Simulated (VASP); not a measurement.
# YTe (Pm-3m) in VASP: notebook

Runs on YTe. Level: PBE. Tasks: single point.

Program: VASP 6.6.1. These are calculated values, not measurements. Logs are shortened: lines on timing, memory, paths and dates and some standing lists are left out, and cuts for length are marked.

### Step 1. The structure

The structure is cubic, space group Pm-3m (No. 221). The conventional cell has a = 3.946 Å, b = 3.946 Å, c = 3.946 Å, α = 90.00°, β = 90.00°, γ = 90.00°. Around Te (site symmetry m-3m) lie 8 Y at 3.42 Å. Around Y (site symmetry m-3m) lie 8 Te at 3.42 Å.

The cell was built by a generator and needn't be a form met in nature.

### Step 2. Single point, PBE

File INCAR:

```
SYSTEM = YTe
PREC = Accurate ; ENCUT = 520
EDIFF = 1E-6 ; ISMEAR = -1
SIGMA = 0.0598 ; LREAL = .False.
LASPH = .True. ; NELM = 80
ALGO = Normal ; ISIF = 2
LWAVE = .False. ; LCHARG = .True.
GGA = PE ; LELF = .True.
LVHAR = .True. ; NBANDS = 16
```

File KPOINTS:

```
Automatic mesh
0
Gamma
  5 5 5
  0 0 0
```

File POSCAR:

```
YTe
1.0
    3.9457310000      0.0000000000      0.0000000000
    0.0000000000      3.9457310000      0.0000000000
    0.0000000000      0.0000000000      3.9457310000
Te Y
1 1
Direct
    0.0000000000      0.0000000000      0.0000000000
    0.5000000000      0.5000000000      0.5000000000
```

Potentials or basis: VASP PAW PBE potentials, release 64 (Te, Y_sv).

On the command line:

```sh
cat potpaw_PBE.64/Te/POTCAR potpaw_PBE.64/Y_sv/POTCAR > POTCAR
mpirun -np 1 vasp_std > vasp.out
```

OUTCAR:

```text
SYSTEM = YTe
   PREC = Accurate
   ENCUT = 520
   EDIFF = 1E-6
   ISMEAR = -1
   LREAL = .False.
   LASPH = .True.
   NELM = 80
   ISIF = 2
   GGA = PE

 ion  position               nearest neighbor table
   1  0.000  0.000  0.000-   2 3.42   2 3.42   2 3.42   2 3.42   2 3.42   2 3.42   2 3.42   2 3.42

   2  0.500  0.500  0.500-   1 3.42   1 3.42   1 3.42   1 3.42   1 3.42   1 3.42   1 3.42   1 3.42

  LATTYP: Found a simple cubic cell.
 ALAT       =     3.9457310000

  Lattice vectors:

 A1 = (   3.9457310000,   0.0000000000,   0.0000000000)
 A2 = (   0.0000000000,   3.9457310000,   0.0000000000)
 A3 = (   0.0000000000,   0.0000000000,   3.9457310000)

Analysis of symmetry for initial positions (statically):
=====================================================================
 Subroutine PRICEL returns:
 Original cell was already a primitive cell.

 Routine SETGRP: Setting up the symmetry group for a
 simple cubic supercell.

 Subroutine GETGRP returns: Found 48 space group operations
 (whereof 48 operations were pure point group operations)
 out of a pool of 48 trial point group operations.

The static configuration has the point symmetry O_h .

Analysis of symmetry for dynamics (positions and initial velocities):
=====================================================================
 Subroutine PRICEL returns:
 Original cell was already a primitive cell.

 Routine SETGRP: Setting up the symmetry group for a
 simple cubic supercell.

 Subroutine GETGRP returns: Found 48 space group operations
 (whereof 48 operations were pure point group operations)
 out of a pool of 48 trial point group operations.

The dynamic configuration has the point symmetry O_h .

 Subroutine INISYM returns: Found 48 space group operations
 (whereof 48 operations are pure point group operations),
 and found     1 'primitive' translations

----------------------------------------------------------------------------------------

                                     Primitive cell

  volume of cell :      61.4303

  direct lattice vectors                    reciprocal lattice vectors
     3.945731000  0.000000000  0.000000000     0.253438463  0.000000000  0.000000000
     0.000000000  3.945731000  0.000000000     0.000000000  0.253438463  0.000000000
     0.000000000  0.000000000  3.945731000     0.000000000  0.000000000  0.253438463

  length of vectors
     3.945731000  3.945731000  3.945731000     0.253438463  0.253438463  0.253438463

  position of ions in fractional coordinates (direct lattice)
     0.000000000  0.000000000  0.000000000
     0.500000000  0.500000000  0.500000000

  ion indices of the primitive-cell ions
   primitive index   ion index
                 1           1
                 2           2

----------------------------------------------------------------------------------------

 KPOINTS: Automatic mesh

Automatic generation of k-mesh.
 Grid dimensions read from file:
 generate k-points for:    5    5    5

 Generating k-lattice:

  Cartesian coordinates                     Fractional coordinates (reciprocal lattice)
     0.050687693  0.000000000  0.000000000     0.200000000  0.000000000  0.000000000
     0.000000000  0.050687693  0.000000000     0.000000000  0.200000000  0.000000000
     0.000000000  0.000000000  0.050687693     0.000000000  0.000000000  0.200000000

  Length of vectors
     0.050687693  0.050687693  0.050687693

  Shift w.r.t. Gamma in fractional coordinates (k-lattice)
     0.000000000  0.000000000  0.000000000

 Subroutine IBZKPT returns following result:
 ===========================================

 Found     10 irreducible k-points:

 Following reciprocal coordinates:
            Coordinates               Weight
  0.000000  0.000000  0.000000      1.000000
  0.200000  0.000000  0.000000      6.000000
  0.400000  0.000000  0.000000      6.000000
  0.200000  0.200000  0.000000     12.000000
  0.400000  0.200000  0.000000     24.000000
  0.400000  0.400000  0.000000     12.000000
  0.200000  0.200000  0.200000      8.000000
  0.400000  0.200000  0.200000     24.000000
  0.400000  0.400000  0.200000     24.000000
  0.400000  0.400000  0.400000      8.000000
   k-points           NKPTS =     10   k-points in BZ     NKDIM =     10   number of bands    NBANDS=     16
   number of dos      NEDOS =    301   number of ions     NIONS =      2
   total plane-waves  NPLWV =  27000
   dimension x,y,z NGX =    30 NGY =   30 NGZ =   30
   dimension x,y,z NGXF=    60 NGYF=   60 NGZF=   60
   ions per type =               1   1
   NGX,Y,Z   is equivalent  to a cutoff of  12.64, 12.64, 12.64 a.u.
   NGXF,Y,Z  is equivalent  to a cutoff of  25.28, 25.28, 25.28 a.u.
 SYSTEM =  YTe
   PREC   = accura    normal or accurate (medium, high low for compatibility)
   ISTART =      0    job   : 0-new  1-cont  2-samecut
   ICHARG =      2    charge: 1-file 2-atom 10-const
   ISPIN  =      1    spin polarized calculation?
   LNONCOLLINEAR =      F non collinear calculations
   LSORBIT =      F    spin-orbit coupling
   LASPH  =      T    aspherical Exc in radial PAW
   ENCUT  =  520.0 eV  38.22 Ry    6.18 a.u.   7.34  7.34  7.34*2*pi/ulx,y,z
   NELM   =     80;   NELMIN=  2; NELMDL= -5     # of ELM steps
   EDIFF  = 0.1E-05   stopping-criterion for ELM
   LREAL  =      F    real-space projection
[... 7 lines left out ...]
   TEBEG  =    0.0;   TEEND  =   0.0 temperature during run
   PSTRESS=    0.0 pullay stress
   NELECT =      17.0000    total number of electrons
   NUPDOWN=      -1.0000    fix difference up-down
   EMIN   =  10.00;   EMAX   =-10.00  energy-range for DOS
   EFERMI =   0.00;   METHOD = LEGACY
   ISMEAR =    -1;   SIGMA  =   0.06  broadening in eV -4-tet -1-fermi 0-gaus
   EFERMI_NEDOS =   21; number of points for ismear=-14 and -15
   IALGO  =     38    algorithm
   IMIX   =      4    mixing-type and parameters
     AMIX     =   0.40;   BMIX     =  1.00
     AMIX_MAG =   1.60;   BMIX_MAG =  1.00
  volume/ion in A,a.u.               =      30.72       207.28
  Fermi-wavevector in a.u.,A,eV,Ry     =   1.066834  2.016025 15.485274  1.138136
  Thomas-Fermi vector in A             =   2.202431
   LORBIT       =      0    0 simple, 1 ext, 2 COOP (PROOUT), +10 PAW based schemes
   GGA     = PE    functional components
[... 5 lines left out ...]
 non-spin polarized calculation
  energy-cutoff  :      520.00
  volume of cell :       61.43
 maximum number of plane-waves:      1671
 NGX is ok and might be reduce to    30
   NGX = 15   NGY = 15   NGZ = 15

 number of electron      17.0000000 magnetization

 Free energy of the ion-electron system (eV)
  ---------------------------------------------------
  ext. energy  EPLUGINS =         0.00000000
  ---------------------------------------------------
  free energy    TOTEN  =       -11.79912221 eV

  energy without entropy =      -11.76298569  energy(sigma->0) =      -11.78105395

 E-fermi :   5.7830     XC(G=0):  -9.6576

 val. band max:        5.7368503953   @ k =   0.2000   0.2000   0.0000
 cond. band min:       5.8077518284   @ k =   0.4000   0.2000   0.0000
 fundamental gap:      0.0709014331
 Fermi energy:         5.7829544327

 k-point     1 :       0.0000    0.0000    0.0000
  band No.  band energies     occupation
      1     -37.9042      2.00000
      2     -17.8024      2.00000
      3     -17.8024      2.00000
      4     -17.8024      2.00000
      5      -6.4112      2.00000
      6       4.3219      2.00000
      7       4.3219      2.00000
      8       4.3219      2.00000
      9       5.0192      1.99999
     10       5.0192      1.99999
     11       6.5521      0.00001
     12       8.2951      0.00000
     13       8.2951      0.00000
     14       8.2951      0.00000
     15      13.1754      0.00000
     16      13.1754      0.00000

 k-point     2 :       0.2000    0.0000    0.0000
  band No.  band energies     occupation
      1     -37.9021      2.00000
      2     -17.8467      2.00000
      3     -17.7982      2.00000
      4     -17.7982      2.00000
      5      -6.1718      2.00000
      6       2.2071      2.00000
      7       4.1723      2.00000
      8       4.1723      2.00000
      9       5.2245      1.99982
     10       6.1205      0.00705
     11       8.2302      0.00000
     12       8.3681      0.00000
     13       8.6225      0.00000
     14       8.6225      0.00000
     15      11.8243      0.00000
     16      13.9526      0.00000

 k-point     3 :       0.4000    0.0000    0.0000
  band No.  band energies     occupation
      1     -37.8986      2.00000
      2     -17.9173      2.00000
      3     -17.7914      2.00000
      4     -17.7914      2.00000
      5      -5.7086      2.00000
      6       0.4442      2.00000
      7       3.9415      2.00000
      8       3.9415      2.00000
      9       5.6402      1.83157
     10       7.9954      0.00000
     11       8.4938      0.00000
     12       9.4316      0.00000
     13       9.4948      0.00000
     14       9.4948      0.00000
     15      10.3375      0.00000
     16      12.2255      0.00000

 k-point     4 :       0.2000    0.2000    0.0000
  band No.  band energies     occupation
      1     -37.8999      2.00000
      2     -17.8439      2.00000
      3     -17.8387      2.00000
      4     -17.7943      2.00000
      5      -5.9695      2.00000
      6       2.1423      2.00000
      7       2.7713      2.00000
      8       4.2077      2.00000
      9       5.7369      1.36746
     10       7.0490      0.00000
     11       7.4419      0.00000
     12       7.7877      0.00000
     13       9.1824      0.00000
     14      10.1883      0.00000
     15      12.1732      0.00000
     16      12.7516      0.00000

 k-point     5 :       0.4000    0.2000    0.0000
  band No.  band energies     occupation
      1     -37.8965      2.00000
      2     -17.9100      2.00000
      3     -17.8325      2.00000
      4     -17.7879      2.00000
      5      -5.5879      2.00000
      6       0.8062      2.00000
      7       2.9128      2.00000
      8       4.2241      2.00000
      9       5.8078      0.79558
     10       7.7567      0.00000
     11       7.7680      0.00000
     12       8.4026      0.00000
     13       9.0270      0.00000
     14      10.0357      0.00000
     15      11.2848      0.00000
     16      12.0324      0.00000

 k-point     6 :       0.4000    0.4000    0.0000
  band No.  band energies     occupation
      1     -37.8931      2.00000
      2     -17.8991      2.00000
      3     -17.8972      2.00000
      4     -17.7823      2.00000
      5      -5.3708      2.00000
      6       1.5025      2.00000
      7       1.8048      2.00000
      8       4.8662      2.00000
      9       5.1503      1.99995
     10       7.1271      0.00000
     11       7.3463      0.00000
     12       7.7278      0.00000
     13       9.0090      0.00000
     14       9.5702      0.00000
     15      12.4108      0.00000
     16      13.0931      0.00000

 k-point     7 :       0.2000    0.2000    0.2000
  band No.  band energies     occupation
      1     -37.8978      2.00000
      2     -17.8409      2.00000
      3     -17.8339      2.00000
      4     -17.8339      2.00000
      5      -5.7882      2.00000
      6       2.3880      2.00000
      7       2.7707      2.00000
      8       2.7707      2.00000
      9       6.5075      0.00001
     10       6.5075      0.00001
     11       8.0566      0.00000
     12       8.6168      0.00000
     13       8.6168      0.00000
     14       9.7335      0.00000
     15      13.2011      0.00000
     16      13.2011      0.00000

 k-point     8 :       0.4000    0.2000    0.2000
  band No.  band energies     occupation
      1     -37.8945      2.00000
      2     -17.9033      2.00000
      3     -17.8300      2.00000
      4     -17.8262      2.00000
      5      -5.4497      2.00000
      6       1.1003      2.00000
      7       2.7499      2.00000
      8       3.3211      2.00000
      9       6.1758      0.00280
     10       6.8804      0.00000
     11       7.5003      0.00000
     12       8.8534      0.00000
     13       9.7160      0.00000
     14       9.8718      0.00000
     15      11.8789      0.00000
     16      12.0171      0.00000

 k-point     9 :       0.4000    0.4000    0.2000
  band No.  band energies     occupation
      1     -37.8911      2.00000
      2     -17.8932      2.00000
      3     -17.8914      2.00000
      4     -17.8210      2.00000
      5      -5.1967      2.00000
      6       1.5834      2.00000
      7       1.7158      2.00000
      8       3.2814      2.00000
      9       5.7001      1.59996
     10       7.1024      0.00000
     11       7.1552      0.00000
     12       9.1740      0.00000
     13       9.2410      0.00000
     14      10.0447      0.00000
     15      11.6124      0.00000
     16      12.2527      0.00000

 k-point    10 :       0.4000    0.4000    0.4000
  band No.  band energies     occupation
      1     -37.8878      2.00000
      2     -17.8842      2.00000
      3     -17.8821      2.00000
      4     -17.8821      2.00000
      5      -4.8671      2.00000
      6       1.5695      2.00000
      7       1.5695      2.00000
      8       1.8208      2.00000
      9       6.8323      0.00000
     10       7.3187      0.00000
     11       7.3187      0.00000
     12       9.7895      0.00000
     13       9.7895      0.00000
     14      10.2692      0.00000
     15      10.8085      0.00000
     16      10.8085      0.00000

------------------------ aborting loop because EDIFF is reached ----------------------------------------

  FORCE on cell =-STRESS in cart. coord.  units (eV):
  Direction    XX          YY          ZZ          XY          YZ          ZX
  --------------------------------------------------------------------------------------
  -------------------------------------------------------------------------------------
  Total       -2.3120057     -2.3120057     -2.3120057     -0.0000000     -0.0000000      0.0000000
  in kB      -60.2999648    -60.2999648    -60.2999648     -0.0000000     -0.0000000      0.0000000
  external PRESSURE =     -60.2999648 kB  Pullay stress =       0.0000000 kB

 VOLUME and BASIS-vectors are now :
 -----------------------------------------------------------------------------
  energy-cutoff  :      520.00
  volume of cell :       61.43
      direct lattice vectors                 reciprocal lattice vectors
     3.945731000  0.000000000  0.000000000     0.253438463  0.000000000  0.000000000
     0.000000000  3.945731000  0.000000000     0.000000000  0.253438463  0.000000000
     0.000000000  0.000000000  3.945731000     0.000000000  0.000000000  0.253438463

 POSITION                                       TOTAL-FORCE (eV/Angst)
 -----------------------------------------------------------------------------------
      0.00000      0.00000      0.00000         0.000000      0.000000      0.000000
      1.97287      1.97287      1.97287         0.000000      0.000000      0.000000
 -----------------------------------------------------------------------------------
    total drift:                                0.000000      0.000000      0.000000

  FREE ENERGIE OF THE ION-ELECTRON SYSTEM (eV)
  ---------------------------------------------------
  free  energy   TOTEN  =       -11.7991222120 eV

  energy  without entropy=      -11.7629856902  energy(sigma->0) =      -11.78105395
```

Wall time 13 s (1 thread of Intel Xeon Platinum 8488C (Sapphire Rapids), shared host); peak memory 0.17 GiB.

Results:

```
Free energy            : -11.7991 eV
Pressure               : -6.0 GPa
Band gap on the k mesh : none (metal or under the smearing width)
```

Levels at points of the mesh, in eV from the Fermi level:
```csv
k point,band 7,band 8,band 9,band 10,band 11,band 12
"(0.00, 0.00, 0.00)",-1.46,-1.46,-0.76,-0.76,0.77,2.51
```

### Step 3. Single point, PBE

File INCAR:

```
SYSTEM = YTe
  PREC = Accurate
  ENCUT = 520
  EDIFF = 1E-6
  ISMEAR = -1
  SIGMA = 0.0598
  LREAL = .FALSE.
  LASPH = .TRUE.
  NELM = 100
  ALGO = Normal
  ISIF = 2
  LWAVE = .FALSE.
  LCHARG = .FALSE.
  GGA = PE
  NBANDS = 16
```

File KPOINTS:

```
Automatic mesh
0
G
  5 5 5
  0 0 0
```

POSCAR is that of step 2.

Potentials or basis: VASP PAW PBE potentials, release 64 (Te, Y_sv).

On the command line:

```sh
cat potpaw_PBE.64/Te/POTCAR potpaw_PBE.64/Y_sv/POTCAR > POTCAR
mpirun -np 1 vasp_std > vasp.out
```

It took 14 s on 1 thread of Intel Xeon Platinum 8488C (Sapphire Rapids), shared host; peak memory 0.17 GiB.

The run converged. Its results:

```yaml
Free_energy: -11.7991 eV
Pressure: -6.0 GPa
Band_gap_on_the_k_mesh: none (metal or under the smearing width)
```

Levels at points of the mesh, in eV from the Fermi level:
```csv
k point,band 6,band 7,band 8,band 9,band 10,band 11,band 12,band 13
"(0.00, 0.00, 0.00)",-1.46,-1.46,-1.46,-0.76,-0.76,0.77,2.51,2.51
```

Spin-orbit coupling is left out, which matters for the levels of Te.

### Step 4. Single point, PBE

File INCAR:

```
PREC = Accurate
ENCUT = 520
EDIFF = 1E-6
ISMEAR = -1
SIGMA = 0.0598
LREAL = F
LASPH = T
NELM = 60
ALGO = Fast
ISIF = 2
LWAVE = F
LCHARG = F
GGA = PE
NBANDS = 16
```

File KPOINTS:

```
Automatic mesh
0
Gamma
  8 8 8
```

POSCAR is that of step 3.

On the command line:

```sh
cat potpaw_PBE.64/Te/POTCAR potpaw_PBE.64/Y_sv/POTCAR > POTCAR
mpirun -np 1 vasp_std > vasp.out
```

Run time: 39 s. Hardware: 1 thread of Intel Xeon Platinum 8488C (Sapphire Rapids), shared host; peak memory 0.19 GiB.

The run converged. Its results:

```yaml
Free_energy: -11.8019 eV
Pressure: -6.1 GPa
Band_gap_on_the_k_mesh: none (metal or under the smearing width)
```

Levels at points of the mesh, in eV from the Fermi level:
| k point | band 7 | band 8 | band 9 | band 10 | band 11 | band 12 |
| --- | --- | --- | --- | --- | --- | --- |
| (0.00, 0.00, 0.00) | -1.56 | -1.56 | -0.84 | -0.84 | 0.69 | 2.45 |
| (0.50, 0.00, 0.00) | -1.97 | -1.97 | -0.12 | 2.68 | 3.12 | 3.20 |
| (0.50, 0.50, 0.00) | -4.19 | -1.21 | -0.62 | 1.18 | 1.18 | 1.34 |
| (0.50, 0.50, 0.50) | -4.49 | -4.49 | 1.97 | 1.97 | 1.97 | 3.70 |

The run has no spin-orbit coupling, so splittings on Te are missing.

### Step 5. Single point, PBE

File INCAR:

```
SYSTEM = YTe
PREC     = Accurate       ! precision mode
ENCUT    = 520            ! plane-wave cutoff, eV
EDIFF    = 1E-6           ! SCF threshold, eV
ISMEAR   = -5             ! smearing method
SIGMA    = 0.1            ! smearing width, eV
LREAL    = .False.        ! projectors in reciprocal space
LASPH    = .True.         ! aspherical terms in the spheres
NELM     = 80             ! most SCF steps
ALGO     = Fast           ! electronic algorithm
ISIF     = 2              ! what is computed and relaxed
LWAVE    = .False.        ! write WAVECAR
LCHARG   = .False.        ! write CHGCAR
GGA      = PE             ! functional
NBANDS   = 16             ! bands
```

File KPOINTS:

```
regular mesh
0
Gamma
  5 5 5
  0 0 0
```

POSCAR is that of step 4.

On the command line:

```sh
cat potpaw_PBE.64/Te/POTCAR potpaw_PBE.64/Y_sv/POTCAR > POTCAR
mpirun -np 1 vasp_std > vasp.out
```

It took 16 s on 1 thread of Intel Xeon Platinum 8488C (Sapphire Rapids), shared host; peak memory 0.17 GiB.

Results (log left out):

| Quantity | Value |
| --- | --- |
| Free energy | -11.8257 eV |
| Pressure | -6.3 GPa |
| Band gap on the k mesh | none (metal or under the smearing width) |

Levels at points of the mesh, in eV from the Fermi level:
```csv
k point,band 7,band 8,band 9,band 10,band 11,band 12
"(0.00, 0.00, 0.00)",-1.52,-1.52,-0.81,-0.81,0.72,2.47
```

Caveat: tetrahedron occupations give inexact forces and stress in metals.

### Step 6. Summary

| k mesh | smearing | gap on the mesh (eV) | pressure (GPa) |
| --- | --- | --- | --- |
| 5 × 5 × 5 | fermi-dirac 0.0598 eV | none | -6.0 |
| 8 × 8 × 8 | fermi-dirac 0.0598 eV | none | -6.1 |
| 5 × 5 × 5 | tetrahedron | none | -6.3 |

Alike in all rows: task single point; level PBE; potentials or basis VASP PAW PBE potentials, release 64 (Te, Y_sv); no spin polarisation; cell as given; cutoff (eV) 520.

Every run on the cell as given and a fine mesh finds a metal.

Caveats: tetrahedron occupations give inexact forces and stress in metals (some runs).

Absolute energies hang on the potentials; compare differences alone.
